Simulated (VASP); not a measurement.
# Pb in VASP: relaxation of the atoms with RPBE

Aim: the relaxation of the atoms of Pb with RPBE.

Everything below comes from runs of VASP 6.6.1. Logs are shortened: lines on timing, memory, paths and dates and some standing lists are left out, and cuts for length are marked.

## (1) The cell of the first run

The cell holds a slab with vacuum, 4 atoms: a = 3.500 Å, b = 3.500 Å, c = 25.425 Å, α = 90.00°, β = 90.00°, γ = 90.00°.

## (2) Relaxation of the atoms, RPBE

The input, INCAR:

```
SYSTEM = Pb
ALGO = Normal
DIPOL = 0.5 0.5 0.500
EDIFF = 1E-6
EDIFFG = -0.02
ENCUT = 520
GGA = RP
IBRION = 2
IDIPOL = 3
ISIF = 2
ISMEAR = -1
KPAR = 4
LASPH = .True.
LCHARG = .False.
LDIPOL = .True.
LREAL = .False.
LWAVE = .False.
NELM = 60
NSW = 80
PREC = Accurate
SIGMA = 0.1
```

The input, KPOINTS:

```
k-points
0
Gamma
  9 9 1
  0 0 0
```

The input, POSCAR:

```
Pb
1.0
    3.5001785669      0.0000000000      0.0000000000
    0.0000000000      3.5001785669      0.0000000000
    0.0000000000      0.0000000000     25.4250000000
Pb
4
Selective dynamics
Direct
    0.5000000000      0.5000000000      0.3539823009  F F F
    0.0000000000      0.0000000000      0.4513274336  F F F
    0.5000000000      0.5000000000      0.5486725664  T T T
    0.0000000000      0.0000000000      0.6460176991  T T T
```

Potentials or basis: VASP PAW PBE potentials, release 64 (Pb_d).

Run with:

```bash
> cat potpaw_PBE.64/Pb_d/POTCAR > POTCAR
> mpirun -np 4 vasp_std > vasp.out
```

OUTCAR:

```text
SYSTEM = Pb
   EDIFF = 1E-6
   EDIFFG = -0.02
   ENCUT = 520
   GGA = RP
   IBRION = 2
   ISIF = 2
   ISMEAR = -1
   LASPH = .True.
   LREAL = .False.
   NELM = 60
   NSW = 80
   PREC = Accurate

 ion  position               nearest neighbor table
   1  0.500  0.500  0.354-   2 3.50   2 3.50   2 3.50   2 3.50
   2  0.000  0.000  0.451-   1 3.50   1 3.50   1 3.50   1 3.50   3 3.50   3 3.50   3 3.50   3 3.50

   3  0.500  0.500  0.549-   4 3.50   4 3.50   4 3.50   4 3.50   2 3.50   2 3.50   2 3.50   2 3.50

   4  0.000  0.000  0.646-   3 3.50   3 3.50   3 3.50   3 3.50

  LATTYP: Found a simple tetragonal cell.
 ALAT       =     3.5001785669
 C/A-ratio  =     7.2639151158

  Lattice vectors:

 A1 = (   3.5001785669,   0.0000000000,   0.0000000000)
 A2 = (   0.0000000000,   3.5001785669,   0.0000000000)
 A3 = (   0.0000000000,   0.0000000000,  25.4250000000)

Analysis of symmetry for initial positions (statically):
=====================================================================
 Subroutine PRICEL returns:
 Original cell was already a primitive cell.

 Routine SETGRP: Setting up the symmetry group for a
 simple tetragonal supercell.

 Subroutine GETGRP returns: Found 16 space group operations
 (whereof  8 operations were pure point group operations)
 out of a pool of 16 trial point group operations.

The static configuration has the point symmetry C_4v.
 The point group associated with its full space group is D_4h.

Analysis of symmetry for dynamics (positions and initial velocities):
=====================================================================
 Subroutine PRICEL returns:
 Original cell was already a primitive cell.

 Routine SETGRP: Setting up the symmetry group for a
 simple tetragonal supercell.

 Subroutine GETGRP returns: Found 16 space group operations
 (whereof  8 operations were pure point group operations)
 out of a pool of 16 trial point group operations.

The dynamic configuration has the point symmetry C_4v.
 The point group associated with its full space group is D_4h.

Analysis of constrained symmetry for selective dynamics:
=====================================================================
 Subroutine PRICEL returns:
 Original cell was already a primitive cell.

 Routine SETGRP: Setting up the symmetry group for a
 simple tetragonal supercell.

 Subroutine GETGRP returns: Found  8 space group operations
 (whereof  8 operations were pure point group operations)
 out of a pool of 16 trial point group operations.

The constrained configuration has the point symmetry C_4v.

 Subroutine INISYM returns: Found  8 space group operations
 (whereof  8 operations are pure point group operations),
 and found     1 'primitive' translations

----------------------------------------------------------------------------------------

                                     Primitive cell

  volume of cell :     311.4880

  direct lattice vectors                    reciprocal lattice vectors
     3.500178567  0.000000000  0.000000000     0.285699710  0.000000000  0.000000000
     0.000000000  3.500178567  0.000000000     0.000000000  0.285699710  0.000000000
     0.000000000  0.000000000 25.425000000     0.000000000  0.000000000  0.039331367

  length of vectors
     3.500178567  3.500178567 25.425000000     0.285699710  0.285699710  0.039331367

  position of ions in fractional coordinates (direct lattice)
     0.500000000  0.500000000  0.353982301
     0.000000000  0.000000000  0.451327434
     0.500000000  0.500000000  0.548672566
     0.000000000  0.000000000  0.646017699

  ion indices of the primitive-cell ions
   primitive index   ion index
                 1           1
                 2           2
                 3           3
                 4           4

[... 34 lines left out ...]
  0.222222  0.111111  0.000000      8.000000
  0.333333  0.111111  0.000000      8.000000
  0.444444  0.111111  0.000000      8.000000
  0.222222  0.222222  0.000000      4.000000
  0.333333  0.222222  0.000000      8.000000
  0.444444  0.222222  0.000000      8.000000
  0.333333  0.333333  0.000000      4.000000
  0.444444  0.333333  0.000000      8.000000
  0.444444  0.444444  0.000000      4.000000
   k-points           NKPTS =     15   k-points in BZ     NKDIM =     15   number of bands    NBANDS=     33
   number of dos      NEDOS =    301   number of ions     NIONS =      4
   total plane-waves  NPLWV = 150528
   dimension x,y,z NGX =    28 NGY =   28 NGZ =  192
   dimension x,y,z NGXF=    56 NGYF=   56 NGZF=  384
   ions per type =               4
   NGX,Y,Z   is equivalent  to a cutoff of  13.30, 13.30, 12.55 a.u.
   NGXF,Y,Z  is equivalent  to a cutoff of  26.60, 26.60, 25.11 a.u.
 SYSTEM =  Pb
   PREC   = accura    normal or accurate (medium, high low for compatibility)
   ISTART =      0    job   : 0-new  1-cont  2-samecut
   ICHARG =      2    charge: 1-file 2-atom 10-const
   ISPIN  =      1    spin polarized calculation?
   LNONCOLLINEAR =      F non collinear calculations
   LSORBIT =      F    spin-orbit coupling
   LASPH  =      T    aspherical Exc in radial PAW
   ENCUT  =  520.0 eV  38.22 Ry    6.18 a.u.   6.51  6.51 47.27*2*pi/ulx,y,z
   NELM   =     60;   NELMIN=  2; NELMDL= -5     # of ELM steps
   EDIFF  = 0.1E-05   stopping-criterion for ELM
   LREAL  =      F    real-space projection
   EDIFFG = -.2E-01   stopping-criterion for IOM
   NSW    =     80    number of steps for IOM
   IBRION =      2    ionic relax: 0-MD 1-quasi-New 2-CG
   NFREE  =      1    steps in history (QN), initial steepest desc. (CG)
   ISIF   =      2    stress and relaxation
   ISYM   =      2    0-nonsym 1-usesym 2-fastsym
   POTIM  = 0.5000    time-step for ionic-motion
   TEBEG  =    0.0;   TEEND  =   0.0 temperature during run
   PSTRESS=    0.0 pullay stress
   NELECT =      56.0000    total number of electrons
   NUPDOWN=      -1.0000    fix difference up-down
   EMIN   =  10.00;   EMAX   =-10.00  energy-range for DOS
   EFERMI =   0.00;   METHOD = LEGACY
   ISMEAR =    -1;   SIGMA  =   0.10  broadening in eV -4-tet -1-fermi 0-gaus
   EFERMI_NEDOS =   21; number of points for ismear=-14 and -15
   IALGO  =     38    algorithm
   IMIX   =      4    mixing-type and parameters
     AMIX     =   0.40;   BMIX     =  1.00
     AMIX_MAG =   1.60;   BMIX_MAG =  1.00
  volume/ion in A,a.u.               =      77.87       525.51
  Fermi-wavevector in a.u.,A,eV,Ry     =   0.923968  1.746047 11.615530  0.853717
  Thomas-Fermi vector in A             =   2.049663
   LORBIT       =      0    0 simple, 1 ext, 2 COOP (PROOUT), +10 PAW based schemes
   GGA     = RP    functional components
   LHFCALC =     F    Hartree Fock is set to
   AEXX    =    0.0000 exact exchange contribution
   IVDW    =     0    specifies the selected vdW correction
   LEPSILON=     F    determine dielectric tensor
   LRPA    =     F    only Hartree local field effects (RPA)
 conjugate gradient relaxation of ions
 non-spin polarized calculation
  energy-cutoff  :      520.00
  volume of cell :      311.49
 maximum number of plane-waves:      8471
 NGX is ok and might be reduce to    28
   NGX = 13   NGY = 13   NGZ = 95

--------------------------------------- Ionic step        1  -------------------------------------------

 number of electron      56.0000010 magnetization

 Free energy of the ion-electron system (eV)
  ---------------------------------------------------
  ext. energy  EPLUGINS =         0.00000000
  ---------------------------------------------------
  free energy    TOTEN  =       -12.39063401 eV

  energy without entropy =      -12.33543724  energy(sigma->0) =      -12.36303563

------------------------ aborting loop because EDIFF is reached ----------------------------------------

  FORCE on cell =-STRESS in cart. coord.  units (eV):
  Direction    XX          YY          ZZ          XY          YZ          ZX
  --------------------------------------------------------------------------------------
  -------------------------------------------------------------------------------------
  Total        1.0478975      1.0478975      0.7067352      0.0000000      0.0000000      0.0000000
  in kB        5.3899906      5.3899906      3.6351800      0.0000000      0.0000000      0.0000000
  external PRESSURE =       4.8050537 kB  Pullay stress =       0.0000000 kB
[... 95 lines left out ...]
  FREE ENERGIE OF THE ION-ELECTRON SYSTEM (eV)
  ---------------------------------------------------
  free  energy   TOTEN  =       -12.4198521721 eV

  energy  without entropy=      -12.3652169663  energy(sigma->0) =      -12.39253457

 vacuum level on the upper side and lower side of the slab       (xc-potential included)         0.003        -0.015

[... ionic steps 4 to 9 ...]

--------------------------------------- Ionic step       10  -------------------------------------------

 number of electron      56.0000005 magnetization

------------------------ aborting loop because EDIFF is reached ----------------------------------------
[... 65 lines left out ...]
  FREE ENERGIE OF THE ION-ELECTRON SYSTEM (eV)
  ---------------------------------------------------
  free  energy   TOTEN  =       -12.4602269259 eV

  energy  without entropy=      -12.4008136172  energy(sigma->0) =      -12.43052027

 dipolmoment           0.000000      0.000000     -0.000163 electrons x Angstroem

--------------------------------------- Ionic step       12  -------------------------------------------

 number of electron      56.0000008 magnetization

 dipolmoment           0.000000      0.000000      0.000670 electrons x Angstroem

 Free energy of the ion-electron system (eV)
  ---------------------------------------------------
  ext. energy  EPLUGINS =         0.00000000
  ---------------------------------------------------
  free energy    TOTEN  =       -12.46029046 eV

  energy without entropy =      -12.40095874  energy(sigma->0) =      -12.43062460

 E-fermi :   0.7503     XC(G=0):  -4.6391

 val. band max:        0.6377619595   @ k =   0.4444   0.4444   0.0000
 cond. band min:       0.7703044412   @ k =   0.2222   0.0000   0.0000
 fundamental gap:      0.1325424816
 Fermi energy:         0.7503295425

 k-point     1 :       0.0000    0.0000    0.0000
  band No.  band energies     occupation
      1     -16.5994      2.00000
      2     -16.5871      2.00000
      3     -16.5147      2.00000
      4     -16.4955      2.00000
      5     -16.4905      2.00000
      6     -16.4792      2.00000
[... 529 lines left out ...]
     32       1.7820      0.00007
     33       1.9606      0.00001

------------------------ aborting loop because EDIFF is reached ----------------------------------------

 vacuum level on the upper side and lower side of the slab       (xc-potential included)        -0.016        -0.021

  FORCE on cell =-STRESS in cart. coord.  units (eV):
  Direction    XX          YY          ZZ          XY          YZ          ZX
  --------------------------------------------------------------------------------------
  -------------------------------------------------------------------------------------
  Total        0.4127765      0.4127765     -0.2803891      0.0000000      0.0000000      0.0000000
  in kB        2.1231670      2.1231670     -1.4422163      0.0000000      0.0000000      0.0000000
  external PRESSURE =       0.9347059 kB  Pullay stress =       0.0000000 kB
[... 19 lines left out ...]
  FREE ENERGIE OF THE ION-ELECTRON SYSTEM (eV)
  ---------------------------------------------------
  free  energy   TOTEN  =       -12.4602904578 eV

  energy  without entropy=      -12.4009587390  energy(sigma->0) =      -12.43062460

 reached required accuracy - stopping structural energy minimisation

 vacuum level on the upper side and lower side of the slab         4.322         4.317
```

Wall time 11 min (4 MPI ranks of Intel Xeon Platinum 8375C at 2.90GHz (Ice Lake), shared host); peak memory 0.47 GiB.

What came out:

```yaml
Free_energy: -12.4603 eV
Energy_gained_by_relaxing: 17.4 meV/atom
Ionic_steps: 12
Band_gap_on_the_k_mesh: zero (bands 28 and 29 overlap by 3.30 eV)
```

Step by step:
```
step  energy change (eV)  largest force on free atoms (eV/Å)  pressure (GPa)
   1              0.0000                              0.4782            0.48
   2             -0.0102                              0.3991            0.53
   3             -0.0292                              0.1540            0.50
   4             -0.0101                              0.5184            0.71
   5             -0.0318                              0.2154            0.56
   6             -0.0362                              0.1959            0.55
   7             -0.0472                              0.1400            0.43
   8             -0.0615                              0.0804            0.25
   9             -0.0632                              0.1534           -0.06
  10             -0.0664                              0.1199            0.07
  11             -0.0696                              0.0240            0.06
  12             -0.0697                              0.0062            0.09
```

Final structure:
```
Pb
1.0
     3.50018    0.00000    0.00000
     0.00000    3.50018    0.00000
     0.00000    0.00000   25.42500
Pb
4
Direct
  0.50000 0.50000 0.35398
  0.00000 0.00000 0.45133
  0.50000 0.50000 0.56375
  0.00000 0.00000 0.65865
```

Levels at points of the mesh, in eV from the Fermi level:
| k point | band 25 | band 26 | band 27 | band 28 | band 29 | band 30 | band 31 | band 32 |
| --- | --- | --- | --- | --- | --- | --- | --- | --- |
| (0.00, 0.00, 0.00) | -2.63 | -0.82 | 1.56 | 2.65 | 2.65 | 2.98 | 3.28 | 3.28 |

Caveat: the PAW data sets were made with another functional, which shifts forces and pressure a little; spin-orbit coupling is left out, which moves the levels of the heavy elements.

The gap in the log of VASP goes by the Fermi energy; the results here count the filled bands.